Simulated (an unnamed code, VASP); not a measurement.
# W (W(210) slab) in two plane-wave programs

Wanted: the spread between two codes on one cell, functional and k mesh. Of the first pair: The structure shown is the start of the unnamed-code relaxation below; VASP solves that cell, so the two are compared at the walk's first step.

Calculated with the unnamed code; plane waves, with VASP 6.6.1 beside it; PBE.

### Step 1. Starting point

The cell holds 36 atoms: 36 W. Its edges and angles: a = 7.122 Å, b = 6.370 Å, c = 27.107 Å, α = 90.0°, β = 90.0°, γ = 90.0°. It derives from W. Slab of W cut on (2 1 0), 12.1 A thick, 1 x 2 surface cells, both faces free; (so at first; earlier steps may have moved the atoms). Lattice constants are starting values near those of PBE. Vacuum lies along c.

### Step 2. The unnamed code: relaxation, PBE

The unnamed code runs on its default PAW (the set named soft_2) files.

The two programs are compared at the cell with which this relaxation starts, whose forces are those of its first step.

input.yaml

```yaml
crystal:
  lattice:
    - [7.12188, 0.0, 0.0]
    - [0.0, 6.37, 0.0]
    - [0.0, 0.0, 27.10719]
  atoms:
    - { symbol: W, position: [0.9, 0.25, 0.27668] }
    - { symbol: W, position: [0.2, 0.0, 0.30295] }
    - { symbol: W, position: [0.5, 0.25, 0.32923] }
    - { symbol: W, position: [0.8, 0.0, 0.3555] }
    - { symbol: W, position: [0.1, 0.25, 0.38177] }
    - { symbol: W, position: [0.4, 0.0, 0.40804] }
    - { symbol: W, position: [0.7, 0.25, 0.43432] }
    - { symbol: W, position: [0.0, 0.0, 0.46059] }
    - { symbol: W, position: [0.3, 0.25, 0.48686] }
    - { symbol: W, position: [0.6, 0.0, 0.51314] }
    - { symbol: W, position: [0.9, 0.25, 0.53941] }
    - { symbol: W, position: [0.2, 0.0, 0.56568] }
    - { symbol: W, position: [0.5, 0.25, 0.59196] }
    - { symbol: W, position: [0.8, 0.0, 0.61823] }
    - { symbol: W, position: [0.1, 0.25, 0.6445] }
    - { symbol: W, position: [0.4, 0.0, 0.67077] }
    - { symbol: W, position: [0.7, 0.25, 0.69705] }
    - { symbol: W, position: [0.0, 0.0, 0.72332] }
    - { symbol: W, position: [0.9, 0.75, 0.27668] }
    - { symbol: W, position: [0.2, 0.5, 0.30295] }
    - { symbol: W, position: [0.5, 0.75, 0.32923] }
    - { symbol: W, position: [0.8, 0.5, 0.3555] }
    - { symbol: W, position: [0.1, 0.75, 0.38177] }
    - { symbol: W, position: [0.4, 0.5, 0.40804] }
    - { symbol: W, position: [0.7, 0.75, 0.43432] }
    - { symbol: W, position: [0.0, 0.5, 0.46059] }
    - { symbol: W, position: [0.3, 0.75, 0.48686] }
    - { symbol: W, position: [0.6, 0.5, 0.51314] }
    - { symbol: W, position: [0.9, 0.75, 0.53941] }
    - { symbol: W, position: [0.2, 0.5, 0.56568] }
    - { symbol: W, position: [0.5, 0.75, 0.59196] }
    - { symbol: W, position: [0.8, 0.5, 0.61823] }
    - { symbol: W, position: [0.1, 0.75, 0.6445] }
    - { symbol: W, position: [0.4, 0.5, 0.67077] }
    - { symbol: W, position: [0.7, 0.75, 0.69705] }
    - { symbol: W, position: [0.0, 0.5, 0.72332] }
kpoints:
  mp_grid: { grid: [3, 4, 1] }
hamiltonian:
  xc: pbe
scf:
  occupations: { method: fermi_dirac, width: 0.1 }
output:
  forces: true
relax:
  f_tol: 0.05
  max_steps: 120
```

Launch:

```bash
> dft run input.yaml --threads 5 --pin off --max-ram 81920MiB --backend cuda --events-out ev --progress --plain --runs-dir out
```

Numbers of over 12 decimals in the logs are rounded to 6 here.

Log:

```text
Engine: dft, x86_64-unknown-linux-gnu
Pseudopotentials: kind: paw
Pseudopotential: W, paw, valence charge 14, recommended cutoff 420 eV (normal), W.paw
Functional definition: PBE
  parameter kappa = 0.804
  parameter beta = 0.066725
  exchange = pbe_x(kappa = kappa, mu = beta*pi^2/3)
  correlation = pbe_c(beta = beta)
concurrent solve slots: 3 of 5 are kept, ahead of what memory takes: no pass of the eigensolver takes more rounds on 3
device memory: the entry about to start is reckoned to put 10.8 GiB on a device that reports 78.6 GiB free
GPU FFT provider: cuFFT
GPU libraries: cuBLAS 13.8.2, cuFFT 12.4.0, cuSOLVER 12.3.4
Crystal: 36 atoms, lattice volume = 1229.755 Å³
Basis set: ecut = 420 eV, 23997 PW (Γ), exchange–correlation on 96×90×384 points (8 copies of the dense FFT grid, shifted against one another)
Bands: 303, of which v1, the nominal top of the filled ones, is band 252 counted from 1 (251 counted from 0)
Symmetry: 8 space group operations
Space group: P21/m (ITA 11), of the structure as read, at distance tolerance 1.1e-4 Å
k-points: 6 of 12
Non-local potential: W, projectors of the file, l = 0: 3, l = 1: 2, l = 2: 2, l = 3: 1
PAW form: soft (Blöchl's): semilocal exchange-correlation on the pseudo side does not see the compensation charge
PAW one-centre angular grid: W, 590 points (default); XC on 64 Gauss nodes
Initial density: superposition of atomic densities (neutral atoms: chi_scale 0, normalization atom), corrected by the library's trained network
Initial wavefunctions: pseudopotential atomic-orbital guess
GPU buffer pool allocated for 414720 grid points (all kernels)
GPU transforms: local potential and band sums: pruned to the plane-wave sphere, on 48×45×192
Functional: x = pbe(κ = 0.804, μ = 0.219515), c = pbe(β = 0.066725)
SCF iter   1: F=—  HF=-373831.657314 eV  |F-HF|=—  |Δ(HF+E_count)|=         —  Δρ=4.64e-3  dr2=9.30e-1  ethr=1.77e-3  ⟨swp⟩=10.2  Hψ=9347  notcnv=0
preconditioner: auto → LDOS  [metal: Δε(μ)=0.015 eV  Ē_g=4.500 eV  σ=0.100 eV  W_gap=0.04  n_scr=284 (ndim 8)  ℏωp=15.6 eV  f_vac=0.455  D(μ)=28.30/eV (n_scr^D=168)  β→1.0]
SCF iter   2: F=—  HF=-373831.641721 eV  |F-HF|=—  |Δ(HF+E_count)|=   1.56e-2  Δρ=2.43e-3  dr2=2.43e-1  ethr=1.85e-4  ⟨swp⟩=2.0  Hψ=2921  notcnv=0
SCF iter   3: F=—  HF=-373831.619933 eV  |F-HF|=—  |Δ(HF+E_count)|=   2.18e-2  Δρ=5.20e-4  dr2=1.24e-2  ethr=4.83e-5  ⟨swp⟩=2.0  Hψ=2500  notcnv=0
SCF iter   4: F=—  HF=-373831.620543 eV  |F-HF|=—  |Δ(HF+E_count)|=   6.10e-4  Δρ=1.52e-4  dr2=5.36e-4  ethr=2.46e-6  ⟨swp⟩=3.2  Hψ=2973  notcnv=0
SCF iter   5: F=—  HF=-373831.620640 eV  |F-HF|=—  |Δ(HF+E_count)|=   9.74e-5  Δρ=5.63e-5  dr2=1.14e-4  ethr=1.06e-7  ⟨swp⟩=2.8  Hψ=2758  notcnv=0
SCF iter   6: F=-373831.620660 eV  HF=-373831.620666 eV  |F-HF|=5.70e-6  |Δ(HF+E_count)|=   2.54e-5  Δρ=2.32e-5  dr2=1.56e-5  ethr=1.24e-8  ⟨swp⟩=3.0  Hψ=6504  notcnv=0
SCF 1 converged in 6 iterations: F = -373831.620660 eV  dr2 = 1.56e-5
  greatest PAW one-centre occupation: 1.000 electrons in one spin orbital (limit 2), on the W atom at site 33 (counted from 0), in its partial waves of l = 0
relax step   1: F+E_penalty+E_count = -373831.62066020 eV  Δ(F+E_penalty+E_count) = +0.000e0 eV  max|allowed force component| = 2.063e0 eV/Å  Δτ_max = 0.0000 Å  (6 SCF iters, dr2 threshold 6.25e-5 eV, accepted)
[...]
relax step   3: F+E_penalty+E_count = -373832.78587993 eV  Δ(F+E_penalty+E_count) = -1.431e-1 eV  max|allowed force component| = 1.968e-1 eV/Å  Δτ_max = 0.1100 Å  (6 SCF iters, dr2 threshold 6.44e-5 eV, accepted)
[...]
relax step   4: F+E_penalty+E_count = -373832.86192742 eV  Δ(F+E_penalty+E_count) = -7.605e-2 eV  max|allowed force component| = 6.913e-2 eV/Å  Δτ_max = 0.0633 Å  (9 SCF iters, accepted)
[...]
relax step   5: F+E_penalty+E_count = -373832.86616549 eV  Δ(F+E_penalty+E_count) = -4.238e-3 eV  max|allowed force component| = 2.143e-2 eV/Å  Δτ_max = 0.0214 Å  (7 SCF iters, accepted)
SCF converged after 7 iterations
Free energy (F): -373832.866165 eV
Harris-Foulkes:  -373832.866165 eV  (|F-HF|=3.33e-8)
Internal energy: -373831.963060 eV  (E = F + TS)
E sigma→0 (E₀):  -373832.414613 eV
Entropy (-TS):   -0.903106 eV (-25.086 meV/atom)
Fermi energy:    8.239274 eV
--- Per-component energies (eV) ---
  E_band       = -10083.962700
  E_kinetic    = 16147.947742
  E_local      = -670528.273313  (includes V_loc(G=0)·N_el)
  E_nonlocal   = 37.594389
  E_hartree    = 328656.047405
  E_xc         = -9578.461565
  E_vxc        = -8554.993824  (∫ρ·V_xc dr)
  E_paw        = -308250.010749  (= ΣΔE_a)
  E_vpaw       = -4498.354319  (= ΣTr[D̂ρ^β])
  E_aug_tail   = -0.002180  (compensation charges beyond the density's cutoff)
  E_ewald      = 269683.195212
  E_smearing   = -0.903106  (= −TS)
  E_closure    = -0.000000  (closes the sum)
  Σ components = -373832.866165   (vs F -373832.866165, Δ=0.00e0)
--- Forces (eV/Å), atoms counted from 1 ---
  atom   1  W      0.02142575     0.00000000    -0.00522758
  atom   2  W     -0.01792651     0.00000000    -0.01925713
  atom   3  W      0.01332967     0.00000000     0.00460689
  atom   4  W     -0.00397139     0.00000000    -0.01028343
  atom   5  W     -0.00364111    -0.00000000     0.00256341
  atom   6  W     -0.00040737     0.00000000    -0.00269732
  atom   7  W      0.00482782    -0.00000000    -0.00676444
  atom   8  W      0.00358579    -0.00000000     0.00049565
  atom   9  W      0.00230901     0.00000000    -0.00114028
  atom  10  W     -0.00230901     0.00000000     0.00114028
  atom  11  W     -0.00358579    -0.00000000    -0.00049565
  atom  12  W     -0.00482782    -0.00000000     0.00676444
  atom  13  W      0.00040737     0.00000000     0.00269732
  atom  14  W      0.00364111    -0.00000000    -0.00256341
  atom  15  W      0.00397139     0.00000000     0.01028343
  atom  16  W     -0.01332967     0.00000000    -0.00460689
  atom  17  W      0.01792651     0.00000000     0.01925713
  atom  18  W     -0.02142575    -0.00000000     0.00522758
  atom  19  W      0.02142575     0.00000000    -0.00522758
  atom  20  W     -0.01792651     0.00000000    -0.01925713
  atom  21  W      0.01332967     0.00000000     0.00460689
  atom  22  W     -0.00397139     0.00000000    -0.01028343
  atom  23  W     -0.00364111    -0.00000000     0.00256341
  atom  24  W     -0.00040737     0.00000000    -0.00269732
[...]
atom  29  W     -0.00358579    -0.00000000    -0.00049565
  atom  30  W     -0.00482782    -0.00000000     0.00676444
  atom  31  W      0.00040737     0.00000000     0.00269732
  atom  32  W      0.00364111    -0.00000000    -0.00256341
  atom  33  W      0.00397139     0.00000000     0.01028343
  atom  34  W     -0.01332967     0.00000000    -0.00460689
  atom  35  W      0.01792651     0.00000000     0.01925713
  atom  36  W     -0.02142575    -0.00000000     0.00522758
  max |Σ_I F_I| component: 6.94e-18 eV/Å
--- Relaxed structure (5 steps of the walk, 5 accepted, 0 SCFs on fresh bases) ---
  F+E_penalty+E_count = -373832.86616549 eV   max|allowed force component| = 2.143e-2 eV/Å
  atoms:
    - { symbol: W, position: [0.909139, 0.25, 0.284304] }
    - { symbol: W, position: [0.192532, 0, 0.305580] }
    - { symbol: W, position: [0.493461, 0.25, 0.329763] }
    - { symbol: W, position: [0.797294, 0, 0.354909] }
    - { symbol: W, position: [0.101139, 0.25, 0.382842] }
    - { symbol: W, position: [0.402129, 0, 0.407390] }
    - { symbol: W, position: [0.701142, 0.25, 0.434828] }
    - { symbol: W, position: [0.000336384, 0, 0.460722] }
    - { symbol: W, position: [0.301066, 0.25, 0.486948] }
    - { symbol: W, position: [0.598934, 0, 0.513052] }
    - { symbol: W, position: [0.899664, 0.25, 0.539278] }
    - { symbol: W, position: [0.198858, 0, 0.565172] }
    - { symbol: W, position: [0.497871, 0.25, 0.592610] }
    - { symbol: W, position: [0.798861, 0, 0.617158] }
    - { symbol: W, position: [0.102706, 0.25, 0.645091] }
    - { symbol: W, position: [0.406539, 0, 0.670237] }
    - { symbol: W, position: [0.707468, 0.25, 0.694420] }
    - { symbol: W, position: [-0.00913876, 0, 0.715696] }
    - { symbol: W, position: [0.909139, 0.75, 0.284304] }
    - { symbol: W, position: [0.192532, 0.5, 0.305580] }
    - { symbol: W, position: [0.493461, 0.75, 0.329763] }
    - { symbol: W, position: [0.797294, 0.5, 0.354909] }
    - { symbol: W, position: [0.101139, 0.75, 0.382842] }
    - { symbol: W, position: [0.402129, 0.5, 0.407390] }
[...]
- { symbol: W, position: [0.899664, 0.75, 0.539278] }
    - { symbol: W, position: [0.198858, 0.5, 0.565172] }
    - { symbol: W, position: [0.497871, 0.75, 0.592610] }
    - { symbol: W, position: [0.798861, 0.5, 0.617158] }
    - { symbol: W, position: [0.102706, 0.75, 0.645091] }
    - { symbol: W, position: [0.406539, 0.5, 0.670237] }
    - { symbol: W, position: [0.707468, 0.75, 0.694420] }
    - { symbol: W, position: [-0.00913876, 0.5, 0.715696] }
```

Run time: 6 s. Hardware: 1 × NVIDIA H100 80GB HBM3 with 5 threads of AMD EPYC 7R13 (Zen 3), shared host; peak memory 1.3 GiB.

### Step 3. VASP: single point, PBE, start cell, pair 1

The same cell, functional, mesh and smearing now go to VASP, with its own data sets.

Lines of VASP's logs that name or quote its potential files are left out.

INCAR

```
SYSTEM = W
PREC = Accurate
ENCUT = 520
EDIFF = 1E-06
NELM = 120
ISMEAR = -1
SIGMA = 0.1
LREAL = Auto
ALGO = Normal
GGA = PE
NBANDS = 136
LASPH = .TRUE.
LORBIT = 11
LWAVE = .FALSE.
LCHARG = .FALSE.
ISIF = 2
GGA_COMPAT = .FALSE.
KPAR = 4
```

POSCAR

```
W
1.0
    7.1218800000      0.0000000000      0.0000000000
    0.0000000000      6.3700000000      0.0000000000
    0.0000000000      0.0000000000     27.1071900000
W
36
Direct
    0.9000011233      0.2500000000      0.2766793607
    0.2000033699      0.0000000000      0.3029491438
    0.4999943835      0.2500000000      0.3292299940
    0.7999994384      0.0000000000      0.3554997770
    0.1000016849      0.2500000000      0.3817695600
    0.4000067398      0.0000000000      0.4080393431
    0.6999977534      0.2500000000      0.4343201933
    0.0000000000      0.0000000000      0.4605899763
    0.3000050548      0.2500000000      0.4868597593
    0.5999960685      0.0000000000      0.5131406096
    0.9000011233      0.2500000000      0.5394103926
    0.2000033699      0.0000000000      0.5656801756
    0.4999943835      0.2500000000      0.5919610258
    0.7999994384      0.0000000000      0.6182308089
    0.1000016849      0.2500000000      0.6445005919
    0.4000067398      0.0000000000      0.6707703749
    0.6999977534      0.2500000000      0.6970512252
    0.0000000000      0.0000000000      0.7233210082
    0.9000011233      0.7500000000      0.2766793607
    0.2000033699      0.5000000000      0.3029491438
    0.4999943835      0.7500000000      0.3292299940
    0.7999994384      0.5000000000      0.3554997770
    0.1000016849      0.7500000000      0.3817695600
    0.4000067398      0.5000000000      0.4080393431
    0.6999977534      0.7500000000      0.4343201933
    0.0000000000      0.5000000000      0.4605899763
    0.3000050548      0.7500000000      0.4868597593
    0.5999960685      0.5000000000      0.5131406096
    0.9000011233      0.7500000000      0.5394103926
    0.2000033699      0.5000000000      0.5656801756
    0.4999943835      0.7500000000      0.5919610258
    0.7999994384      0.5000000000      0.6182308089
    0.1000016849      0.7500000000      0.6445005919
    0.4000067398      0.5000000000      0.6707703749
    0.6999977534      0.7500000000      0.6970512252
    0.0000000000      0.5000000000      0.7233210082
```

KPOINTS

```
Automatic mesh
0
Gamma
3 4 1
0 0 0
```

Potentials, in the order of the species: W (PBE family, release 64).

Launch:

```bash
> mpirun -np 4 vasp_std
```

Log:

```text
[banner, memory and clock lines left out]
running    4 mpi-ranks, on    1 nodes
[...]
LDA part: xc-table for (Slater+PW92), standard interpolation
 POSCAR, INCAR and KPOINTS ok, starting setup
[...]
entering main loop
       N       E                     dE             d eps       ncg     rms          rms(c)
DAV:   1     0.107444552214E+04    0.10744E+04   -0.84094E+04  1632   0.130E+03
DAV:   2    -0.304055397053E+03   -0.13785E+04   -0.12963E+04  2128   0.293E+02
DAV:   3    -0.465162465144E+03   -0.16111E+03   -0.15469E+03  2264   0.877E+01
DAV:   4    -0.477024691867E+03   -0.11862E+02   -0.11558E+02  2528   0.209E+01
[...]
DAV:  34    -0.446271083753E+03   -0.48553E-05   -0.25412E-07  1136   0.689E-04    0.192E-03
DAV:  35    -0.446271085968E+03   -0.22148E-05   -0.13404E-07  1072   0.612E-04    0.136E-03
DAV:  36    -0.446271086871E+03   -0.90276E-06   -0.13789E-07  1016   0.573E-04
   1 F= -.44627109E+03 E0= -.44580495E+03  d E =-.932270E+00
```

Hardware: 4 MPI ranks of Intel Xeon 6975P-C (Granite Rapids), shared host.

OUTCAR, selected parts (step 3):

```text
  Total      -47.7284085    -54.2746137    -36.6449183      0.0000000      0.0000000     -0.1894650
  in kB      -62.1826107    -70.7112866    -47.7425658      0.0000000      0.0000000     -0.2468430
  external PRESSURE =     -60.2121544 kB  Pullay stress =       0.0000000 kB

 POSITION                                       TOTAL-FORCE (eV/Angst)
 -----------------------------------------------------------------------------------
      6.40970      1.59250      7.50000         0.857032      0.000000      2.270598
      1.42440      0.00000      8.21210        -1.040269      0.000000      0.625126
      3.56090      1.59250      8.92450        -0.184928      0.000000     -0.032348
      5.69750      0.00000      9.63660         0.045293      0.000000     -1.218666
      0.71220      1.59250     10.34870         0.149009      0.000000     -0.698590
      2.84880      0.00000     11.06080         0.170589      0.000000     -0.455843
      4.98530      1.59250     11.77320         0.101791     -0.000000      0.079975
      0.00000      0.00000     12.48530         0.011655      0.000000      0.152723
      2.13660      1.59250     13.19740         0.007457      0.000000     -0.035019
      4.27310      0.00000     13.90980        -0.007457     -0.000000      0.035019
      6.40970      1.59250     14.62190        -0.011655      0.000000     -0.152723
      1.42440      0.00000     15.33400        -0.101791      0.000000     -0.079975
      3.56090      1.59250     16.04640        -0.170589      0.000000      0.455843
      5.69750      0.00000     16.75850        -0.149009      0.000000      0.698590
[...]
-----------------------------------------------------------------------------------
    total drift:                                0.000001      0.000000      0.000006

  FREE ENERGIE OF THE ION-ELECTRON SYSTEM (eV)
  ---------------------------------------------------
  free  energy   TOTEN  =      -446.2710868706 eV

  energy  without entropy=     -445.3388172120  energy(sigma->0) =     -445.80495204

[... 3 further parts left out ...]
[key lines of the parts left out:]
E-fermi :   1.3759
```

### Step 4. Comparison

Known differences besides the potentials themselves: the data sets hold 504 valence electrons in the unnamed code (on its default PAW (the set named soft_2) files) and 216 in VASP; the cutoff is 420 eV in the unnamed code and 520 eV in VASP (PREC = Accurate, projectors in real space). Total energies have different zeros and are not compared.

Forces on 7 of the 36 atoms, those with the largest forces and the largest differences (eV/Å; atoms numbered as in POSCAR):

```
atom        unnamed x, y, z           VASP x, y, z
  W1    0.769, 0.000, 2.063    0.857, 0.000, 2.271
 W15   -0.039, 0.000, 1.213   -0.045, 0.000, 1.219
 W18  -0.769, 0.000, -2.063  -0.857, 0.000, -2.271
 W19    0.769, 0.000, 2.063    0.857, 0.000, 2.271
 W22   0.039, 0.000, -1.213   0.045, 0.000, -1.219
 W33   -0.039, 0.000, 1.213   -0.045, 0.000, 1.219
 W36  -0.769, 0.000, -2.063  -0.857, 0.000, -2.271
```

The forces differ by 63 meV/Å r.m.s., which is 10.6 % of the r.m.s. force of 0.599 eV/Å (both taken over all components). Where the cell holds vacuum, a pressure given here is an average over it and none of the material.

### Step 5. The unnamed code: relaxation, PBE

This run makes the geometry at which the two programs are then compared.

The structure compared here is the end of the unnamed-code relaxation.

This is the run of step 2 again, met here at its other cell.

[end of part 1 of 2]

[Lines on the potential files, build, host, timing and source positions are cut from VASP's logs without a mark.]

[Logs are printed without paths, hosts, clocks, repeated set-up lines and the standing remarks that a program may print on its own settings, such as how far it seeks lower states.]

[Hosts, paths, dates, database ids (printed as entryN), source tags and the programs' standing remarks are cut or masked in the printed files.]

[VASP runs that did not converge can be left out without a line of their own.]
